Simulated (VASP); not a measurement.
Given:

```xyz
2
Lattice="0.0000 3.1976 3.1503 3.1976 0.0000 3.1503 3.1976 3.1976 0.0000" Properties=species:S:1:pos:R:3 pbc="T T T"
Sr     0.0000     0.0000     0.0000
Se     3.1976     3.1976     3.1503
```

The numbers are results of PBE GGA, VASP's PBE PAW potentials (set 64) (plane waves; VASP), not measurements. Numerical set-up: 480 eV cut-off, 8×8×8 Γ-centred mesh, Gaussian smearing of 0.050 eV, potentials Sr_sv Se.

Give the stress tensor in GPa (positive for a compressed cell).

```
-1.45   0.00   0.00
 0.00  -1.45   0.00
 0.00   0.00  -0.42
```
The pressure is its mean diagonal, -1.11 GPa.

The compound is SrSe in the rock salt structure. This cell was strained or had an atom moved on purpose.
